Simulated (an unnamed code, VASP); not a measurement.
One calculation of Mo2SeS3 (an interface model), two programs

The input INCAR:

```
SYSTEM = Mo2SeS3
ALGO     = Fast           ! electronic algorithm
DIPOL    = 0.5 0.5 0.499
EDIFF    = 1E-6           ! SCF threshold, eV
EDIFFG   = -0.006         ! ionic threshold
ENCUT    = 520            ! plane-wave cutoff, eV
GGA      = PS             ! functional
IBRION   = 2              ! ionic algorithm
IDIPOL   = 3            
ISIF     = 2              ! what is computed and relaxed
ISMEAR   = 0              ! smearing method
IVDW     = 12             ! dispersion correction
LASPH    = .True.         ! aspherical terms in the spheres
LCHARG   = .False.        ! write CHGCAR
LDIPOL   = .True.       
LREAL    = .False.        ! projectors in reciprocal space
LWAVE    = .False.        ! write WAVECAR
NELM     = 100            ! most SCF steps
NSW      = 90             ! ionic steps
PREC     = Accurate       ! precision mode
SIGMA    = 0.04           ! smearing width, eV
```

File KPOINTS:

```
k-points
0
Gamma
  12 12 1
  0 0 0
```

File POSCAR:

```
Mo2SeS3
1.0
    3.1461890354      0.0000000000      0.0000000000
   -1.5730945177      2.7246796000      0.0000000000
    0.0000000000      0.0000000000     24.5200000000
S Mo Se
3 2 1
Selective dynamics
Direct
    0.6666670000      0.3333330000      0.3058727569  F F T
    0.6666670000      0.3333330000      0.4331158238  T T T
    0.3333330000      0.6666670000      0.5636215334  F F T
    0.3333330000      0.6666670000      0.3694942904  T T T
    0.0000000000      0.0000000000      0.6260195759  T T T
    0.3333330000      0.6666670000      0.6941272431  T T T
```

Input for the unnamed code:

```yaml
crystal:
  lattice:
    - [3.1461890354, 0.0, 0.0]
    - [-1.5730945177, 2.7246796, 0.0]
    - [0.0, 0.0, 24.52]
  atoms:
    - { symbol: S, position: [0.666667, 0.333333, 0.3058727569] }
    - { symbol: Mo, position: [0.333333, 0.666667, 0.3694942904] }
    - { symbol: S, position: [0.666667, 0.333333, 0.4331158238] }
    - { symbol: S, position: [0.333333, 0.666667, 0.5636215334] }
    - { symbol: Mo, position: [0.0, 0.0, 0.6260195759] }
    - { symbol: Se, position: [0.333333, 0.666667, 0.6941272431] }
basis:
  ecutwfc: 420
kpoints:
  mp_grid: { grid: [12, 12, 1] }
hamiltonian:
  xc: pbesol
  dispersion: d3bj
scf:
  occupations: { method: gaussian, width: 0.04 }
  n_extra_bands: 8
  max_iter: 160
output:
  forces: true
  eigenvalues: true
  write_density: true
  write_potential: true
  elf: true
  volumetric_format: npy
relax:
  adjacent_minimum: "off"
  f_tol: 0.006
  max_steps: 70
  constraints: [{ sites: [0, 3], fix: xy }]
efield:
  axis: 3
  dipole_correction: true
```

Alike in both runs: task relaxation of the atoms; functional PBEsol; dispersion D3(BJ); k mesh 12 × 12 × 1; occupations gaussian, width 0.04 eV; no spin polarisation.

```csv
,VASP,unnamed code
version,VASP 6.6.1,unnamed code
potentials or method,"VASP PAW PBE potentials, release 64 (S, Mo_sv, Se)","scalar-relativistic, plane waves, PAW"
plane-wave cutoff (eV),520,420
valence electrons in the cell,52,62
```

```tsv
	VASP	unnamed code	unnamed code less VASP
gap on the k mesh at the Fermi level, each at its own relaxed structure (eV)	0.81	0.78	-0.030
energy change over the relaxation (meV/atom)	-15	-15	+0.1
```

The two sets of potentials don't hold the same shells in valence. The unnamed code warned: «structure_snapped_to_symmetry».

 PBEsol gaps usually lie below the measured ones, often by a third to a half.

Cost of the runs:

- unnamed code: 41 s of wall time on 2 threads of an Intel Xeon Platinum 8488C (Sapphire Rapids), started by `dft run input.yaml --threads 2 --pin off --max-ram 5120MiB --backend cpu --events-out ev --progress --plain --runs-dir out`.

Each time is that of a single run on a host shared with other jobs, which can slow it. The unnamed code's time covers its whole relaxation, of 6 steps. The unnamed code was a development build.
